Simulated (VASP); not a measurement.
Level of theory: PBE GGA, VASP's PBE PAW potentials (set 64) (plane waves; VASP).

Input for VASP

**POSCAR**
```
Cu, (111) planes slid
37.516220
  0.0680413698   0.0000000000   0.0000000000
 -0.0340206982   0.0589255527   0.0000000000
 -0.0085051746  -0.0049104627   0.5000000000
Cu
9
Direct
  0.0000170000   0.0000080000   0.0001000000
  0.6852020000   0.3426010000   0.1112110000
  0.3703870000   0.6851940000   0.2223220000
  0.0555720000   0.0277860000   0.3334330000
  0.7407570000   0.3703790000   0.4445440000
  0.4259430000   0.7129710000   0.5556560000
  0.1111280000   0.0555640000   0.6667670000
  0.7963130000   0.3981560000   0.7778780000
  0.4814980000   0.7407490000   0.8889890000
```

File KPOINTS:
```
Automatic mesh
0
Gamma
14 14 2
0 0 0
```

**INCAR**
```
! general
SYSTEM  = Cu, (111) planes slid
PREC    = Normal
ENCUT   = 400   ! plane-wave cut-off (eV)
LREAL   = Auto   ! projection in real space or not
LASPH   = .TRUE.   ! aspherical one-centre terms
SYMPREC = 1E-4

! electronic loop
EDIFF   = 1E-5
NELM    = 100
NELMIN  = 4
ALGO    = Normal
LMAXMIX = 4   ! l cut-off of mixed one-centre charges

! smearing
ISMEAR  = 1
SIGMA   = 0.1

! functional
GGA     = PE   ! PBE

! ions
IBRION  = 2   ! conjugate gradients
NSW     = 0
ISIF    = 2
EDIFFG  = -0.03   ! ionic stop

! output
LWAVE   = .TRUE.
LCHARG  = .FALSE.
```

POTCAR, in this order: Cu (PBE.64 set). Program: vasp_std.

The run wrote:

**OSZICAR**
```
       N       E                     dE             d eps       ncg     rms          rms(c)
DAV:   1     0.858710761684E+03    0.85871E+03   -0.35267E+04 13732   0.248E+03
DAV:   2     0.761145485140E+02   -0.78260E+03   -0.76261E+03 13452   0.476E+02
DAV:   3    -0.371227893182E+02   -0.11324E+03   -0.10439E+03 13592   0.232E+02
DAV:   4    -0.415063760391E+02   -0.43836E+01   -0.43350E+01 14924   0.662E+01
DAV:   5    -0.415793382771E+02   -0.72962E-01   -0.72910E-01 15643   0.894E+00    0.229E+01
DAV:   6    -0.364498439451E+02    0.51295E+01   -0.87051E+01 14303   0.130E+02    0.113E+01
DAV:   7    -0.335215900136E+02    0.29283E+01   -0.14590E+01 15137   0.572E+01    0.169E+00
DAV:   8    -0.336022022123E+02   -0.80612E-01   -0.16728E+00 16088   0.388E+01    0.220E+00
DAV:   9    -0.335043763232E+02    0.97826E-01   -0.73788E-01 23818   0.235E+01    0.132E+00
DAV:  10    -0.334871511022E+02    0.17225E-01   -0.11005E-01 18319   0.612E+00    0.103E+00
DAV:  11    -0.334825119464E+02    0.46392E-02   -0.30221E-02 14899   0.288E+00    0.830E-01
DAV:  12    -0.334725846896E+02    0.99273E-02   -0.24503E-02 15022   0.229E+00    0.295E-01
DAV:  13    -0.334713565572E+02    0.12281E-02   -0.61693E-03 16768   0.929E-01    0.639E-02
DAV:  14    -0.334713545680E+02    0.19892E-05   -0.44946E-04 15100   0.516E-01    0.420E-02
DAV:  15    -0.334713624342E+02   -0.78662E-05   -0.10279E-04 14714   0.175E-01    0.415E-02
DAV:  16    -0.334713361075E+02    0.26327E-04   -0.67038E-05 13200   0.140E-01    0.145E-02
DAV:  17    -0.334713349529E+02    0.11546E-05   -0.22205E-05  8114   0.817E-02
   1 F= -.33471335E+02 E0= -.33471326E+02  d E =-.275404E-04
```

**OUTCAR**
```
------------------------ aborting loop because EDIFF is reached ----------------------------------------
  FORCE on cell =-STRESS in cart. coord.  units (eV):
  Direction    XX          YY          ZZ          XY          YZ          ZX
  --------------------------------------------------------------------------------------
  Total        1.6349923      1.3464641      1.5383022      0.2498725      0.3773384      0.6535839
  in kB       24.7469885     20.3798707     23.2835019      3.7820306      5.7113351      9.8925439
  external PRESSURE =      22.8034537 kB  Pullay stress =       0.0000000 kB
  volume of cell :      105.85
      direct lattice vectors                 reciprocal lattice vectors
     2.552655000  0.000000000  0.000000000     0.391748983  0.226176477  0.008885049
    -1.276328000  2.210664000  0.000000000     0.000000000  0.452352777  0.004442523
    -0.319082000 -0.184222000 18.758110000     0.000000000  0.000000000  0.053310275
 POSITION                                       TOTAL-FORCE (eV/Angst)
 -----------------------------------------------------------------------------------
      0.00000     -0.00000      0.00188         0.328891      0.189885      0.258681
      1.27633      0.73689      2.08611        -0.004158     -0.002401      0.009252
     -0.00000      1.47378      4.17034         0.003750      0.002165     -0.002310
     -0.00000     -0.00000      6.25457         0.005612      0.003240     -0.000580
      1.27633      0.73689      8.33881         0.000000     -0.000000     -0.000000
      0.00000      1.47378     10.42306        -0.005612     -0.003240      0.000580
      0.00000      0.00000     12.50729        -0.003750     -0.002165      0.002310
      1.27633      0.73689     14.59152         0.004158      0.002401     -0.009252
     -0.00000      1.47378     16.67575        -0.328891     -0.189885     -0.258681
 -----------------------------------------------------------------------------------
    total drift:                               -0.000206      0.000211      0.001148
  FREE ENERGIE OF THE ION-ELECTRON SYSTEM (eV)
  ---------------------------------------------------
  free  energy   TOTEN  =       -33.4713349529 eV

  energy  without entropy=      -33.4713074125  energy(sigma->0) =      -33.47132577
```
(Selected blocks of OUTCAR.)

The cell is a supercell, built from Cu (fcc).
